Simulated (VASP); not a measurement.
All values below come from r2SCAN meta-GGA, VASP's PBE PAW potentials (set 64) (plane waves; VASP 6.6.1).

Input for VASP

**POSCAR**
```
RbBr(100) slab
1
    4.8951500170     0.0000000000     0.0000000000
    0.0000000000     4.8951500170     0.0000000000
   -0.0000000000    -0.0000000000    28.9169541599
Br Rb
4 4
Direct
  0.0000000000   0.5000000000   0.3204480000
  0.0000000000   0.5000000000   0.5598510000
  0.5000000000   0.0000000000   0.4401490000
  0.5000000000   0.0000000000   0.6795520000
  0.5000000000   0.0000000000   0.3204480000
  0.0000000000   0.5000000000   0.4401490000
  0.5000000000   0.0000000000   0.5598510000
  0.0000000000   0.5000000000   0.6795520000
```

INCAR:
```
# general
SYSTEM   =  RbBr(100) slab
PREC     =  Normal
ENCUT    =  400   # plane-wave cut-off (eV)
LREAL    =  .FALSE.   # projection in real space or not
LASPH    =  .TRUE.   # aspherical one-centre terms

# electronic loop
EDIFF    =  1E-5
NELM     =  100
NELMIN   =  4
ALGO     =  Normal
LMAXMIX  =  4
LMIXTAU  =  .TRUE.

# smearing
ISMEAR   =  0   # Gaussian
SIGMA    =  0.05   # width (eV)

# functional
METAGGA  =  R2SCAN

# ions
IBRION   =  2   # conjugate gradients
NSW      =  50   # most ionic steps
ISIF     =  2
EDIFFG   =  -0.03   # ionic stop

# output
LWAVE    =  .TRUE.
LCHARG   =  .FALSE.

# other
LDIPOL   =  .TRUE.
IDIPOL   =  3
DIPOL    =  0.5 0.5 0.5
```

### KPOINTS
```
Automatic mesh
0
Gamma
4 4 1
0 0 0
```

POTCAR, in this order: Br Rb_sv (PBE.64 set). Program: vasp_std.

Output

OSZICAR:
```
...
DAV:   8    -0.133908248658E+03   -0.12164E+01   -0.65676E-01   576   0.297E+00    0.118E+00
DAV:   9    -0.131505385340E+03    0.24029E+01   -0.15437E-01   522   0.227E+00    0.339E-01
DAV:  10    -0.131680222469E+03   -0.17484E+00   -0.18059E-02   576   0.646E-01    0.161E-01
DAV:  11    -0.130105228494E+03    0.15750E+01   -0.78867E-02   522   0.180E+00    0.237E-01
DAV:  12    -0.129905549898E+03    0.19968E+00   -0.67927E-03   576   0.477E-01    0.127E-01
DAV:  13    -0.128906336384E+03    0.99921E+00   -0.44677E-02   528   0.145E+00    0.109E-01
DAV:  14    -0.127789391644E+03    0.11169E+01   -0.62006E-02   516   0.188E+00    0.141E-01
DAV:  15    -0.127781886448E+03    0.75052E-02   -0.15814E-03   702   0.128E-01    0.147E-01
DAV:  16    -0.127366533798E+03    0.41535E+00   -0.11247E-02   492   0.899E-01    0.160E-01
DAV:  17    -0.127396768544E+03   -0.30235E-01   -0.17175E-04   522   0.882E-02    0.159E-01
DAV:  18    -0.127439312579E+03   -0.42544E-01   -0.18922E-04   504   0.104E-01    0.160E-01
DAV:  19    -0.126545934931E+03    0.89338E+00   -0.87069E-02   504   0.182E+00    0.603E-01
DAV:  20    -0.126317634541E+03    0.22830E+00   -0.82924E-03   510   0.636E-01    0.468E-01
DAV:  21    -0.126002968560E+03    0.31467E+00   -0.27793E-02   498   0.147E+00    0.419E-01
DAV:  22    -0.125998732552E+03    0.42360E-02   -0.90023E-04   568   0.161E-01    0.476E-01
DAV:  23    -0.125965119847E+03    0.33613E-01   -0.11677E-02   492   0.488E-01    0.287E-01
DAV:  24    -0.125963638885E+03    0.14810E-02   -0.39441E-02   536   0.112E+00    0.621E-01
DAV:  25    -0.125977997490E+03   -0.14359E-01   -0.24562E-03   564   0.205E-01    0.657E-01
DAV:  26    -0.125899251994E+03    0.78745E-01   -0.20155E-03   468   0.368E-01    0.673E-01
DAV:  27    -0.125852685786E+03    0.46566E-01   -0.44102E-03   516   0.450E-01    0.780E-01
DAV:  28    -0.125502622717E+03    0.35006E+00   -0.53175E-02   486   0.184E+00    0.785E-01
DAV:  29    -0.125400639258E+03    0.10198E+00   -0.90038E-03   528   0.726E-01    0.714E-01
DAV:  30    -0.125356973699E+03    0.43666E-01   -0.23433E-03   618   0.224E-01    0.627E-01
DAV:  31    -0.125373298259E+03   -0.16325E-01   -0.43518E-04   498   0.155E-01    0.619E-01
DAV:  32    -0.125377659384E+03   -0.43611E-02   -0.24684E-05   384   0.328E-02    0.618E-01
DAV:  33    -0.125401116423E+03   -0.23457E-01   -0.69427E-04   468   0.205E-01    0.618E-01
DAV:  34    -0.125104644848E+03    0.29647E+00   -0.31727E-02   486   0.138E+00    0.412E-01
DAV:  35    -0.125094052541E+03    0.10592E-01   -0.85563E-04   650   0.138E-01    0.393E-01
DAV:  36    -0.125095522800E+03   -0.14703E-02   -0.15658E-05   360   0.186E-02    0.394E-01
DAV:  37    -0.125091799807E+03    0.37230E-02   -0.52693E-06   324   0.162E-02    0.396E-01
DAV:  38    -0.124906462271E+03    0.18534E+00   -0.21854E-02   474   0.124E+00    0.386E-01
DAV:  39    -0.124502796037E+03    0.40367E+00   -0.15379E-01   474   0.323E+00    0.406E-01
DAV:  40    -0.124424661184E+03    0.78135E-01   -0.29285E-03   500   0.380E-01    0.393E-01
DAV:  41    -0.124410087064E+03    0.14574E-01   -0.47723E-04   618   0.104E-01    0.391E-01
DAV:  42    -0.124183652481E+03    0.22643E+00   -0.27430E-01   456   0.402E+00    0.414E-01
DAV:  43    -0.124181532390E+03    0.21201E-02   -0.19975E-03   616   0.262E-01    0.410E-01
DAV:  44    -0.124180141248E+03    0.13911E-02   -0.79272E-04   486   0.246E-01    0.411E-01
DAV:  45    -0.124163956440E+03    0.16185E-01   -0.17719E-03   468   0.376E-01    0.402E-01
DAV:  46    -0.124160735533E+03    0.32209E-02   -0.60529E-05   486   0.606E-02    0.407E-01
DAV:  47    -0.124164312041E+03   -0.35765E-02   -0.33446E-05   378   0.485E-02    0.406E-01
DAV:  48    -0.124166805286E+03   -0.24932E-02   -0.52629E-04   504   0.208E-01    0.405E-01
DAV:  49    -0.124166231519E+03    0.57377E-03   -0.70101E-04   468   0.223E-01    0.395E-01
DAV:  50    -0.124163091234E+03    0.31403E-02   -0.36029E-02   456   0.160E+00    0.343E-01
DAV:  51    -0.124174786957E+03   -0.11696E-01   -0.12945E-02   456   0.986E-01    0.353E-01
DAV:  52    -0.124176465071E+03   -0.16781E-02   -0.19779E-04   656   0.659E-02    0.345E-01
DAV:  53    -0.124173782901E+03    0.26822E-02   -0.20626E-03   474   0.395E-01    0.333E-01
DAV:  54    -0.124178611049E+03   -0.48281E-02   -0.29995E-04   474   0.144E-01    0.323E-01
DAV:  55    -0.124197513912E+03   -0.18903E-01   -0.13088E-02   468   0.997E-01    0.236E-01
DAV:  56    -0.124264097212E+03   -0.66583E-01   -0.41635E-02   456   0.172E+00    0.156E-01
DAV:  57    -0.124263460103E+03    0.63711E-03   -0.33504E-04   640   0.829E-02    0.152E-01
DAV:  58    -0.124263037458E+03    0.42264E-03   -0.89928E-06   326   0.198E-02    0.152E-01
DAV:  59    -0.124279315950E+03   -0.16278E-01   -0.30165E-03   468   0.399E-01    0.153E-01
DAV:  60    -0.124280664248E+03   -0.13483E-02   -0.11306E-04   522   0.867E-02    0.156E-01
DAV:  61    -0.124277595382E+03    0.30689E-02   -0.35832E-04   474   0.152E-01    0.163E-01
DAV:  62    -0.124284371888E+03   -0.67765E-02   -0.30194E-03   456   0.436E-01    0.153E-01
DAV:  63    -0.124285044376E+03   -0.67249E-03   -0.39889E-04   464   0.134E-01    0.162E-01
DAV:  64    -0.124281749441E+03    0.32949E-02   -0.91964E-04   492   0.224E-01    0.185E-01
DAV:  65    -0.124282202812E+03   -0.45337E-03   -0.86133E-05   482   0.574E-02    0.193E-01
DAV:  66    -0.124283828323E+03   -0.16255E-02   -0.73155E-04   476   0.202E-01    0.168E-01
DAV:  67    -0.124283835087E+03   -0.67649E-05   -0.37007E-05   480   0.292E-02
   1 F= -.12428384E+03 E0= -.12428384E+03  d E =-.124284E+03
       N       E                     dE             d eps       ncg     rms          rms(c)
DAV:   1    -0.124284993100E+03   -0.11648E-02   -0.21448E-02   468   0.595E-01    0.187E-01
DAV:   2    -0.124279552424E+03    0.54407E-02   -0.38565E-03   456   0.423E-01    0.944E-02
DAV:   3    -0.124282345601E+03   -0.27932E-02   -0.22241E-03   456   0.373E-01    0.272E-02
DAV:   4    -0.124277208153E+03    0.51374E-02   -0.27546E-03   456   0.414E-01    0.119E-02
DAV:   5    -0.124277994577E+03   -0.78642E-03   -0.78726E-04   456   0.235E-01    0.830E-03
DAV:   6    -0.124276580598E+03    0.14140E-02   -0.32407E-04   468   0.134E-01    0.458E-03
DAV:   7    -0.124276195669E+03    0.38493E-03   -0.25737E-04   462   0.125E-01    0.320E-03
DAV:   8    -0.124275230712E+03    0.96496E-03   -0.24720E-04   456   0.122E-01    0.246E-03
DAV:   9    -0.124274565527E+03    0.66519E-03   -0.24333E-04   456   0.121E-01    0.212E-03
DAV:  10    -0.124272167071E+03    0.23985E-02   -0.13089E-03   456   0.269E-01    0.208E-03
DAV:  11    -0.124272259913E+03   -0.92842E-04   -0.17415E-04   504   0.997E-02    0.248E-03
DAV:  12    -0.124272268442E+03   -0.85289E-05   -0.34127E-05   436   0.438E-02
   2 F= -.12427227E+03 E0= -.12427227E+03  d E =0.115666E-01
       N       E                     dE             d eps       ncg     rms          rms(c)
DAV:   1    -0.124272068814E+03    0.19110E-03   -0.19047E-01   456   0.174E+00    0.138E-01
DAV:   2    -0.124274186725E+03   -0.21179E-02   -0.71814E-03   456   0.395E-01    0.497E-02
DAV:   3    -0.124272968062E+03    0.12187E-02   -0.91043E-04   456   0.202E-01    0.417E-02
DAV:   4    -0.124273325528E+03   -0.35747E-03   -0.36037E-04   456   0.120E-01    0.216E-02
DAV:   5    -0.124272667701E+03    0.65783E-03   -0.18094E-04   468   0.962E-02    0.998E-03
DAV:   6    -0.124272429784E+03    0.23792E-03   -0.16402E-04   456   0.897E-02    0.359E-03
DAV:   7    -0.124272156816E+03    0.27297E-03   -0.14588E-04   456   0.985E-02    0.198E-03
DAV:   8    -0.124272067003E+03    0.89813E-04   -0.10344E-04   456   0.714E-02    0.206E-03
DAV:   9    -0.124272037944E+03    0.29060E-04   -0.55963E-05   460   0.561E-02    0.194E-03
DAV:  10    -0.124272110539E+03   -0.72595E-04   -0.30666E-05   380   0.408E-02    0.180E-03
DAV:  11    -0.124272000097E+03    0.11044E-03   -0.20182E-04   456   0.102E-01    0.140E-03
DAV:  12    -0.124272021737E+03   -0.21640E-04   -0.14988E-05   320   0.279E-02    0.121E-03
DAV:  13    -0.124272029588E+03   -0.78504E-05   -0.25837E-06   300   0.117E-02
   3 F= -.12427203E+03 E0= -.12427203E+03  d E =0.118055E-01
```

File OUTCAR:
```
------------------------ aborting loop because EDIFF is reached ----------------------------------------
  FORCE on cell =-STRESS in cart. coord.  units (eV):
  Direction    XX          YY          ZZ          XY          YZ          ZX
  --------------------------------------------------------------------------------------
  Total       -0.5953065     -0.5953065     -0.2230424      0.0000000      0.0000000      0.0000000
  in kB       -1.3764696     -1.3764696     -0.5157195      0.0000000      0.0000000      0.0000000
  external PRESSURE =      -1.0895529 kB  Pullay stress =       0.0000000 kB
  volume of cell :      692.92
      direct lattice vectors                 reciprocal lattice vectors
     4.895150017  0.000000000  0.000000000     0.204283831  0.000000000  0.000000000
     0.000000000  4.895150017  0.000000000     0.000000000  0.204283831  0.000000000
     0.000000000  0.000000000 28.916954160     0.000000000  0.000000000  0.034581789
 POSITION                                       TOTAL-FORCE (eV/Angst)
 -----------------------------------------------------------------------------------
      0.00000      2.44758      9.25989        -0.000000      0.000000     -0.004117
      0.00000      2.44758     16.19443        -0.000000     -0.000000      0.010837
      2.44758      0.00000     12.72252        -0.000000     -0.000000     -0.010837
      2.44758      0.00000     19.65706        -0.000000      0.000000      0.004117
      2.44758      0.00000      9.27131        -0.000000     -0.000000      0.026298
      0.00000      2.44758     12.72531        -0.000000     -0.000000     -0.014223
      2.44758      0.00000     16.19165         0.000000     -0.000000      0.014223
      0.00000      2.44758     19.64564         0.000000     -0.000000     -0.026298
 -----------------------------------------------------------------------------------
    total drift:                                0.000000      0.000000      0.000000
  FREE ENERGIE OF THE ION-ELECTRON SYSTEM (eV)
  ---------------------------------------------------
  free  energy   TOTEN  =      -124.2720295875 eV

  energy  without entropy=     -124.2720295875  energy(sigma->0) =     -124.27202959

 reached required accuracy - stopping structural energy minimisation
```
(Selected blocks of OUTCAR.)

File CONTCAR:
```
RbBr(100) slab
   1.00000000000000
     4.8951500169999997    0.0000000000000000    0.0000000000000000
     0.0000000000000000    4.8951500169999997    0.0000000000000000
     0.0000000000000000    0.0000000000000000   28.9169541599000013
  Br              Rb
     4     4
Direct
     0.0000000000000000    0.5000000000000000    0.3202235656039746
     0.0000000000000000    0.5000000000000000    0.5600323509297058
     0.5000000000000000    0.0000000000000000    0.4399676490702942
     0.5000000000000000    0.0000000000000000    0.6797764343960253
     0.5000000000000000    0.0000000000000000    0.3206185315161327
     0.0000000000000000    0.5000000000000000    0.4400639233811916
     0.5000000000000000    0.0000000000000000    0.5599360766188085
     0.0000000000000000    0.5000000000000000    0.6793814684838672
```

The cell is a thin slab with vacuum, built from RbBr (rock salt): (100) face. In the first ionic step the electronic loop met EDIFF while the charge density was still unsettled (see rms(c)), so that step's energy is not converged. The apparent rise in energy from the first ionic step to the later ones is an artefact of this, not an effect of the relaxation.
